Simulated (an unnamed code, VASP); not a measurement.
# Al (Al(100), strained): VASP beside the unnamed code

Aim: how closely do two programs agree when they are given the same cell, functional and k mesh?

Program: the unnamed code. Level of theory: plane waves, with VASP 6.6.1 beside it; band structure at PBE. Results are calculated unless marked as measured.

## (1) Starting point

The cell holds 8 atoms: 8 Al. Its edges and angles: a = 3.988 Å, b = 3.988 Å, c = 24.150 Å, α = 90.0°, β = 90.0°, γ = 90.0°. Vacuum lies along c.

## (2) VASP: band structure, PBE

With cell and atoms fixed, the geometry can't cause a difference; cores, projectors, grids and the points listed under the comparison can.

Lines of VASP's logs that name or quote its potential files are left out.

INCAR

```
SYSTEM = Al
PREC = Normal
ENCUT = 300
EDIFF = 1E-06
NELM = 120
ISMEAR = -1
SIGMA = 0.1
LREAL = .FALSE.
ALGO = Fast
GGA = PE
NBANDS = 32
LORBIT = 11
LWAVE = .FALSE.
LCHARG = .TRUE.
IDIPOL = 3
LDIPOL = .TRUE.
DIPOL = 0.5 0.5 0.5
LVHAR = .TRUE.
LVACPOTAV = .TRUE.
LELF = .TRUE.
NEDOS = 1500
```

POSCAR

```
Al
1.0
    3.9880822500      0.0000000000      0.0000000000
    0.0000000000      3.9880822500      0.0000000000
    0.0000000000      0.0000000000     24.1503384518
Al
8
Direct
    0.0000000000      0.5000000000      0.3723817236
    0.5000000000      0.0000000000      0.3723817236
    0.0000000000      0.0000000000      0.4578931470
    0.5000000000      0.5000000000      0.4578931470
    0.0000000000      0.5000000000      0.5421068530
    0.5000000000      0.0000000000      0.5421068530
    0.0000000000      0.0000000000      0.6276182764
    0.5000000000      0.5000000000      0.6276182764
```

KPOINTS

```
Automatic mesh
0
Gamma
8 8 1
0 0 0
```

KPOINTS_OPT

```
Line mode
14
Line-mode
Reciprocal
  0.50000000   0.50000000   0.00000000 M
  0.00000000   0.00000000   0.00000000 GAMMA

  0.00000000   0.00000000   0.00000000 GAMMA
  0.00000000   0.50000000   0.00000000 X

  0.00000000   0.50000000   0.00000000 X
  0.50000000   0.50000000   0.00000000 M
```

The projector-augmented-wave data sets are Al (PBE family, release 64).

The run is started by

```
$ mpirun -np 4 vasp_std
```

Numbers of over 12 decimals in the logs are rounded to 6 here.

The program printed:

```text
[banner, memory and clock lines left out]
running    4 mpi-ranks, on    1 nodes
 distrk:  each k-point on    4 cores,    1 groups
 distr:  one band on    1 cores,    4 groups

 POSCAR found type information on POSCAR Al
 POSCAR found :  1 types and       8 ions
 LDA part: xc-table for (Slater+PW92), standard interpolation
 POSCAR, INCAR and KPOINTS ok, starting setup
 FFT: planning ... GRIDC
 FFT: planning ... GRID_SOFT
 FFT: planning ... GRID
 WAVECAR not read
 entering main loop
       N       E                     dE             d eps       ncg     rms          rms(c)
DAV:   1     0.360318060270E+02    0.36032E+02   -0.52861E+03   960   0.345E+02
DAV:   2    -0.265504865648E+02   -0.62582E+02   -0.59513E+02  1288   0.817E+01
DAV:   3    -0.293108964899E+02   -0.27604E+01   -0.27039E+01  1216   0.159E+01
DAV:   4    -0.294320031641E+02   -0.12111E+00   -0.12106E+00  1496   0.388E+00
DAV:   5    -0.294344407989E+02   -0.24376E-02   -0.24375E-02  1416   0.482E-01    0.419E+00
RMM:   6    -0.283555129771E+02    0.10789E+01   -0.15059E-01  1071   0.744E-01    0.228E+00
RMM:   7    -0.282195251497E+02    0.13599E+00   -0.10922E-01  1127   0.694E-01    0.114E+00
RMM:   8    -0.281687726052E+02    0.50753E-01   -0.57915E-02  1206   0.576E-01    0.308E-01
RMM:   9    -0.281642811442E+02    0.44915E-02   -0.71842E-03  1216   0.274E-01    0.117E-01
RMM:  10    -0.281623027788E+02    0.19784E-02   -0.28825E-03  1255   0.166E-01    0.744E-02
RMM:  11    -0.281628452033E+02   -0.54242E-03   -0.13988E-03  1277   0.110E-01    0.304E-02
RMM:  12    -0.281641566165E+02   -0.13114E-02   -0.50716E-04  1274   0.672E-02    0.152E-02
RMM:  13    -0.281646030981E+02   -0.44648E-03   -0.13752E-04  1351   0.381E-02    0.274E-02
RMM:  14    -0.281648106327E+02   -0.20753E-03   -0.34812E-05  1278   0.189E-02    0.196E-02
RMM:  15    -0.281650002508E+02   -0.18962E-03   -0.19049E-05  1262   0.125E-02    0.118E-02
RMM:  16    -0.281650928193E+02   -0.92569E-04   -0.79462E-06  1251   0.807E-03    0.533E-03
RMM:  17    -0.281650887764E+02    0.40429E-05   -0.29509E-06  1112   0.495E-03    0.311E-03
RMM:  18    -0.281651123975E+02   -0.23621E-04   -0.14529E-06  1040   0.333E-03    0.973E-04
RMM:  19    -0.281651354069E+02   -0.23009E-04   -0.14346E-06  1046   0.272E-03    0.146E-03
RMM:  20    -0.281651443322E+02   -0.89254E-05   -0.49963E-07  1021   0.184E-03    0.499E-04
RMM:  21    -0.281651465768E+02   -0.22445E-05   -0.10652E-07   876   0.130E-03    0.243E-04
RMM:  22    -0.281651467842E+02   -0.20743E-06   -0.37404E-08   709   0.967E-04
|                                                                             |
|           W    W    AA    RRRRR   N    N  II  N    N   GGGG   !!!           |
|           W    W   A  A   R    R  NN   N  II  NN   N  G    G  !!!           |
|           W    W  A    A  R    R  N N  N  II  N N  N  G       !!!           |
|           W WW W  AAAAAA  RRRRR   N  N N  II  N  N N  G  GGG   !            |
|           WW  WW  A    A  R   R   N   NN  II  N   NN  G    G                |
|           W    W  A    A  R    R  N    N  II  N    N   GGGG   !!!           |
|                                                                             |
|     Did not find any points to average over, which means that no vacuum     |
|     field-free region was found. Please increase the size of  your cell     |
|     in the dimension of the dipole correction to obtain accurate            |
|     workfunction values.                                                    |
|                                                                             |

   1 F= -.28165147E+02 E0= -.28111298E+02  d E =-.107697E+00
 Start KPOINTS_OPT (optional k-point list driver)
k-point batch [1-15\42]
       N       E                     dE             ncg
DAV:   1    -0.527068001695E+03   -0.51016E+04      960
DAV:   2    -0.141325852024E+04   -0.88619E+03     1256
DAV:   3    -0.145302788156E+04   -0.39769E+02     1224
DAV:   4    -0.145434516393E+04   -0.13173E+01     1392
DAV:   5    -0.145438319258E+04   -0.38029E-01     1352
DAV:   6    -0.145438536510E+04   -0.21725E-02     1504
DAV:   7    -0.145438542021E+04   -0.55116E-04     1328
DAV:   8    -0.145438542312E+04   -0.29034E-05     1008
DAV:   9    -0.145438542327E+04   -0.15541E-06      800
[...]
k-point batch [31-42\42]
       N       E                     dE             ncg
DAV:   1     0.785750638323E+03   -0.71428E+04      768
DAV:   2     0.116024176154E+03   -0.66973E+03     1032
DAV:   3     0.891010275979E+02   -0.26923E+02     1024
DAV:   4     0.880190676862E+02   -0.10820E+01     1144
DAV:   5     0.879955878323E+02   -0.23480E-01     1088
DAV:   6     0.879939798963E+02   -0.16079E-02     1224
DAV:   7     0.879939461573E+02   -0.33739E-04     1072
DAV:   8     0.879939442611E+02   -0.18962E-05      824
DAV:   9     0.879939441530E+02   -0.10808E-06      608
```

Parts of OUTCAR (step 2):

```text
ion  position               nearest neighbor table
   1  0.000  0.500  0.372-   2 2.82   2 2.82   2 2.82   2 2.82   3 2.87   4 2.87   4 2.87   3 2.87

  LATTYP: Found a simple tetragonal cell.
 ALAT       =     3.9880822500
 C/A-ratio  =     6.0556269750

 Subroutine GETGRP returns: Found 16 space group operations
 (whereof  8 operations were pure point group operations)

The static configuration has the point symmetry C_4v.
 The point group associated with its full space group is D_4h.

 Found     15 irreducible k-points:

   k-points           NKPTS =     15   k-points in BZ     NKDIM =     15   number of bands    NBANDS=     32

   dimension x,y,z NGX =    18 NGY =   18 NGZ =  108
   dimension x,y,z NGXF=    36 NGYF=   36 NGZF=  216

   ENCUT  =  300.0 eV  22.05 Ry    4.70 a.u.   5.63  5.63 34.11*2*pi/ulx,y,z

   NELECT =      24.0000    total number of electrons

 k-points in reciprocal lattice and weights: Automatic mesh
   0.00000000  0.00000000  0.00000000       0.016
   0.12500000  0.00000000  0.00000000       0.062
   0.25000000  0.00000000  0.00000000       0.062
   0.37500000  0.00000000  0.00000000       0.062
   0.50000000  0.00000000  0.00000000       0.031
   0.12500000  0.12500000  0.00000000       0.062
   0.25000000  0.12500000  0.00000000       0.125
   0.37500000  0.12500000  0.00000000       0.125
   0.50000000  0.12500000  0.00000000       0.062
[...]
0.50000000  0.37500000  0.00000000       0.062
   0.50000000  0.50000000  0.00000000       0.016

 dipolmoment           0.000000      0.000000      0.000000 electrons x Angstroem

 average (electrostatic) potential at core
       1 -80.5969       2 -80.5969       3 -80.5592       4 -80.5592       5 -80.5592
       6 -80.5592       7 -80.5969       8 -80.5969

 E-fermi :  -0.0283

 k-point     1 :       0.0000    0.0000    0.0000
  band No.  band energies     occupation
    ...
      7      -2.1622      2.00000
      8      -1.0775      1.99994
      9      -1.0775      1.99994
     10      -0.9208      1.99973
     11      -0.9208      1.99973
     12       0.5001      0.01010
     13       0.5001      0.01010
     14       0.8397      0.00034
     15       0.8397      0.00034
     16       1.2473      0.00001
    ...

 k-point     2 :       0.1250    0.0000    0.0000
  band No.  band energies     occupation
    ...
      7      -2.2146      2.00000
      8      -2.0270      2.00000
      9      -0.9446      1.99979
     10      -0.7539      1.99859
     11      -0.5407      1.98817
     12       0.5327      0.00729
     13       0.9302      0.00014
     14       0.9723      0.00009
     15       1.3803      0.00000
     16       1.9982      0.00000
    ...

 k-point     3 :       0.2500    0.0000    0.0000
  band No.  band energies     occupation
    ...
      7      -2.2535      2.00000
      8      -1.8161      2.00000
      9      -1.6219      2.00000
     10      -0.5457      1.98874
     11      -0.3662      1.93410
     12       0.5156      0.00865
     13       1.0196      0.00006
     14       1.3701      0.00000
     15       1.7637      0.00000
     16       2.4510      0.00000
    ...

  Total       -1.6089721     -1.6089721      0.1331203      0.0000000      0.0000000      0.0000000
  in kB       -6.7113157     -6.7113157      0.5552691      0.0000000      0.0000000      0.0000000
  external PRESSURE =      -4.2891208 kB  Pullay stress =       0.0000000 kB

  energy-cutoff  :      300.00
  volume of cell :      384.11
      direct lattice vectors                 reciprocal lattice vectors
     3.988082250  0.000000000  0.000000000     0.250747085  0.000000000  0.000000000
     0.000000000  3.988082250  0.000000000     0.000000000  0.250747085  0.000000000
     0.000000000  0.000000000 24.150338452     0.000000000  0.000000000  0.041407287

 POSITION                                       TOTAL-FORCE (eV/Angst)
 -----------------------------------------------------------------------------------
      0.00000      1.99404      8.99314         0.000000     -0.000000     -0.016330
      1.99404      0.00000      8.99314        -0.000000     -0.000000     -0.016330
      0.00000      0.00000     11.05827         0.000000      0.000000     -0.010612
      1.99404      1.99404     11.05827        -0.000000      0.000000     -0.010612
      0.00000      1.99404     13.09206         0.000000      0.000000      0.010612
      1.99404      0.00000     13.09206        -0.000000     -0.000000      0.010612
      0.00000      0.00000     15.15719         0.000000      0.000000      0.016330
      1.99404      1.99404     15.15719         0.000000      0.000000      0.016330
 -----------------------------------------------------------------------------------
    total drift:                               -0.000000     -0.000000      0.000000

  FREE ENERGIE OF THE ION-ELECTRON SYSTEM (eV)
  ---------------------------------------------------
  free  energy   TOTEN  =       -28.1651467842 eV

  energy  without entropy=      -28.0574496294  energy(sigma->0) =      -28.11129821

 vacuum level on the upper side and lower side of the slab         4.240         4.240

 total charge
# of ion       s       p       d       tot
------------------------------------------
    1        0.468   0.303   0.000   0.771
    2        0.468   0.303   0.000   0.771
    3        0.429   0.349   0.000   0.778
    4        0.429   0.349   0.000   0.778
    5        0.429   0.349   0.000   0.778
    6        0.429   0.349   0.000   0.778
    7        0.468   0.303   0.000   0.771
    8        0.468   0.303   0.000   0.771
--------------------------------------------------
tot          3.588   2.607   0.000   6.195

[... 3 further parts left out ...]
```

[end of part 1 of 2]

[Lines on the potential files, build, host, timing and source positions are cut from VASP's logs without a mark.]

[Logs are printed without paths, hosts, clocks, repeated set-up lines and the standing remarks that a program may print on its own settings, such as how far it seeks lower states.]

[Hosts, paths, dates, database ids (printed as entryN), source tags and the programs' standing remarks are cut or masked in the printed files.]
